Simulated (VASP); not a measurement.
Calculation: rev-vdW-DF2, VASP's PBE PAW potentials (set 64) (plane waves; VASP).

Input for VASP

**INCAR**
```
# general
SYSTEM    =  Cd
PREC      =  Accurate
ENCUT     =  520
LREAL     =  .False.
LASPH     =  .True.
ICHARG    =  11

# electronic loop
EDIFF     =  1E-7
NELM      =  100
ALGO      =  Normal
LMAXMIX   =  4

# smearing
ISMEAR    =  0
SIGMA     =  0.05

# functional
GGA       =  MK
LUSE_VDW  =  .True.
AGGAC     =  0.0
PARAM1    =  0.1234568
PARAM2    =  0.7114
ZAB_VDW   =  -1.8867

# output
LWAVE     =  .False.
LCHARG    =  .False.
LORBIT    =  11
```

File KPOINTS:
```
k-points along high-symmetry lines
10
Line-mode
Reciprocal
  0.000000   0.000000   0.000000 ! GAMMA
 -0.000000   0.500000   0.000000 ! M

 -0.000000   0.500000   0.000000 ! M
 -0.333333   0.666667   0.000000 ! K

 -0.333333   0.666667   0.000000 ! K
  0.000000   0.000000   0.000000 ! GAMMA

  0.000000   0.000000   0.000000 ! GAMMA
  0.000000   0.000000   0.500000 ! A

  0.000000   0.000000   0.500000 ! A
 -0.000000   0.500000   0.500000 ! L

 -0.000000   0.500000   0.500000 ! L
 -0.333333   0.666667   0.500000 ! H

 -0.333333   0.666667   0.500000 ! H
  0.000000   0.000000   0.500000 ! A

 -0.000000   0.500000   0.500000 ! L
 -0.000000   0.500000   0.000000 ! M

 -0.333333   0.666667   0.500000 ! H
 -0.333333   0.666667   0.000000 ! K
```

POSCAR:
```
Cd
3.0137880
  0.4999998785  -0.8660252951   0.0000000000
  0.4999998785   0.8660252951   0.0000000000
  0.0000000000   0.0000000000   1.8543283575
Cd
2
Cart
  0.4999998785   0.2886756757   0.4635820894
  0.4999998785  -0.2886756757   1.3907462681
```

POTCAR, in this order: Cd (PBE.64 set). Program: vasp_std. Read from the step before: CHGCAR.

The resulting files:

**OUTCAR**
```
 ion  position               nearest neighbor table
   1  0.333  0.667  0.250-   2 3.29   2 3.29   2 3.29   2 3.29   2 3.29   2 3.29
   2  0.667  0.333  0.750-   1 3.29   1 3.29   1 3.29   1 3.29   1 3.29   1 3.29
  LATTYP: Found a hexagonal cell.
 ALAT       =     3.0137875331
 C/A-ratio  =     1.8543286448
 Subroutine PRICEL returns:
 Original cell was already a primitive cell.
 Subroutine GETGRP returns: Found 24 space group operations
The static configuration has the point symmetry D_3d.
 The point group associated with its full space group is D_6h.
The dynamic configuration has the point symmetry D_3d.
 Subroutine INISYM returns: Found 24 space group operations
   k-points           NKPTS =     90   k-points in BZ     NKDIM =     90   number of bands    NBANDS=     16
   number of dos      NEDOS =    301   number of ions     NIONS =      2
   total plane-waves  NPLWV =  24192
   dimension x,y,z NGX =    24 NGY =   24 NGZ =   42
   dimension x,y,z NGXF=    48 NGYF=   48 NGZF=   84
   ions per type =               2
   PREC   = accura    normal or accurate (medium, high low for compatibility)
   ISTART =      0    job   : 0-new  1-cont  2-samecut
   ICHARG =     11    charge: 1-file 2-atom 10-const
   ISPIN  =      1    spin polarized calculation?
   LNONCOLLINEAR =      F non collinear calculations
   LSORBIT =      F    spin-orbit coupling
   INIWAV =      1    electr: 0-lowe 1-rand  2-diag
   ENCUT  =  520.0 eV  38.22 Ry    6.18 a.u.   5.60  5.60 10.39*2*pi/ulx,y,z
   NELM   =    100;   NELMIN=  2; NELMDL= -5     # of ELM steps
   EDIFF  = 0.1E-06   stopping-criterion for ELM
   LREAL  =      F    real-space projection
   NLSPLINE    = F    spline interpolate recip. space projectors
   LMAXMIX     =    4 max onsite mixed and CHGCAR
   VOSKOWN=      0    Vosko Wilk Nusair interpolation
   EDIFFG = 0.1E-05   stopping-criterion for IOM
   NSW    =      0    number of steps for IOM
   NBLOCK =      1;   KBLOCK =      1    inner block; outer block
   IBRION =     -1    ionic relax: 0-MD 1-quasi-New 2-CG
   NFREE  =      0    steps in history (QN), initial steepest desc. (CG)
   ISIF   =      2    stress and relaxation
   ISYM   =      2    0-nonsym 1-usesym 2-fastsym
...
```

OSZICAR:
```
       N       E                     dE             d eps       ncg     rms          rms(c)
DAV:   1     0.172990952198E+03    0.17299E+03   -0.13525E+04  2888   0.150E+03
DAV:   2     0.858107371132E+01   -0.16441E+03   -0.16072E+03  2952   0.372E+02
DAV:   3     0.513742294181E+01   -0.34437E+01   -0.34337E+01  3528   0.638E+01
DAV:   4     0.513351528716E+01   -0.39077E-02   -0.39076E-02  3392   0.195E+00
DAV:   5     0.513350256554E+01   -0.12722E-04   -0.12722E-04  3464   0.100E-01
DAV:   6     0.513350249676E+01   -0.68780E-07   -0.68773E-07  3488   0.656E-03
   1 F= 0.51335025E+01 E0= 0.51351508E+01  d E =-.329658E-02
```

**OUTCAR**
```
 val. band max:        2.6675629206   @ k =  -0.0370   0.5185   0.5000

 cond. band min:       2.7044165260   @ k =   0.0000   0.5000   0.4444



 k-point     1 :       0.0000    0.0000    0.0000
  band No.  band energies     occupation
      1      -7.0711      2.00000
      2      -6.7941      2.00000
      3      -6.4827      2.00000
      4      -6.4827      2.00000
      5      -6.4296      2.00000
      6      -6.4296      2.00000
      7      -6.0502      2.00000
      8      -6.0151      2.00000
      9      -6.0151      2.00000
     10      -5.7498      2.00000
     11      -5.7498      2.00000
     12      -0.1950      2.00000
     13      -0.1503      2.00000
     14      13.5800      0.00000
     15      17.0202      0.00000
     16      17.0397      0.00000

 k-point     2 :       0.0000    0.0556    0.0000
  band No.  band energies     occupation
      1      -7.0411      2.00000
      2      -6.7687      2.00000
      3      -6.4929      2.00000
      4      -6.4558      2.00000
      5      -6.4399      2.00000
      6      -6.4038      2.00000
      7      -6.0363      2.00000
      8      -6.0250      2.00000
      9      -5.9836      2.00000
     10      -5.7884      2.00000
     11      -5.7487      2.00000
     12      -0.1506      2.00000
     13      -0.0330      2.00000
     14      13.6760      0.00000
     15      15.6366      0.00000
     16      16.3700      0.00000

 k-point     3 :       0.0000    0.1111    0.0000
  band No.  band energies     occupation
      1      -6.9646      2.00000
      2      -6.7153      2.00000
      3      -6.5182      2.00000
      4      -6.4597      2.00000
      5      -6.3774      2.00000
      6      -6.3286      2.00000
      7      -6.1027      2.00000
      8      -6.0524      2.00000
      9      -5.8870      2.00000
     10      -5.7659      2.00000
     11      -5.7468      2.00000
     12      -0.0124      2.00000
     13       0.3057      2.00000
     14      13.5708      0.00000
...
```

The density is held fixed in this step, so its total energy and stress have no physical meaning.

The crystal is Cd in the hcp structure. It was relaxed first. Cd is a metal: the "val. band max" and "cond. band min" in the log are only levels next to the Fermi level at the sampled points of the path, and their separation is no band gap.
